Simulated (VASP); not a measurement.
Wanted: the native input for a VASP 6.6.1 run.

```
Task                   : electrostatic potential
Functional             : RPBE
Dispersion             : D3
Potentials or basis    : VASP PAW PBE potentials, release 64 (Cs_sv, Cl, O)
Cutoff                 : 520 eV
k mesh                 : 6 × 6 × 3
Occupations            : gaussian, width 0.1 eV
Spin                   : no spin polarisation
Further INCAR settings : ALGO = Normal; EDIFF = 1e-07
```

The structure of CsClO2 lies in POSCAR:

```
CsClO2
1.0
    3.3841850000     -3.4221460000      0.0000000000
    3.3841850000      3.4221460000      0.0000000000
    0.0000000000      0.0000000000      8.5735950000
Cs Cl O
2 2 4
Direct
    0.5000000000      0.5000000000      0.0000000000
    0.5000000000      0.5000000000      0.5000000000
    0.0241760000      0.9758240000      0.7500000000
    0.9758240000      0.0241760000      0.2500000000
    0.3487610000      0.0349920000      0.7500000000
    0.9650080000      0.6512390000      0.7500000000
    0.0349920000      0.3487610000      0.2500000000
    0.6512390000      0.9650080000      0.2500000000
```

The cell comes from a database or a generator and needn't be the stable form of this composition.

These files were run (other wordings do the same):

INCAR

```
SYSTEM = CsClO2
ALGO     = Normal         ! electronic algorithm
EDIFF    = 1E-7           ! SCF threshold, eV
ENCUT    = 520            ! plane-wave cutoff, eV
GGA      = RP             ! functional
ISIF     = 2              ! what is computed and relaxed
ISMEAR   = 0              ! smearing method
IVDW     = 11             ! dispersion correction
LASPH    = .True.         ! aspherical terms in the spheres
LCHARG   = .True.         ! write CHGCAR
LREAL    = .False.        ! projectors in reciprocal space
LVHAR    = .True.       
LWAVE    = .False.        ! write WAVECAR
NELM     = 60             ! most SCF steps
PREC     = Accurate       ! precision mode
SIGMA    = 0.1            ! smearing width, eV
```

KPOINTS

```
k-points
0
Gamma
  6 6 3
  0 0 0
```

Potentials or basis: VASP PAW PBE potentials, release 64 (Cs_sv, Cl, O).

Launch:

```sh
$ cat potpaw_PBE.64/Cs_sv/POTCAR potpaw_PBE.64/Cl/POTCAR potpaw_PBE.64/O/POTCAR > POTCAR
$ mpirun -np 1 vasp_std > vasp.out
```

Results of the run:

```yaml
Pressure: 0.4 GPa
Largest_force: 0.196 eV/Å
Band_gap_on_the_k_mesh: 2.51 eV, indirect (least direct gap 2.78 eV)
Dispersion_energy_per_atom: -0.253 eV
```

Caveat: the PAW data sets were made with another functional, which shifts forces and pressure a little; spin-orbit coupling is left out, which moves the levels of the heavy elements; an odd mesh through Γ misses points on the zone boundary, where band edges often lie.

Wall time 99 s on 1 thread of Intel(R) Xeon(R) Platinum 8488C (Sapphire Rapids), on a shared host, peak memory 0.35 GiB.
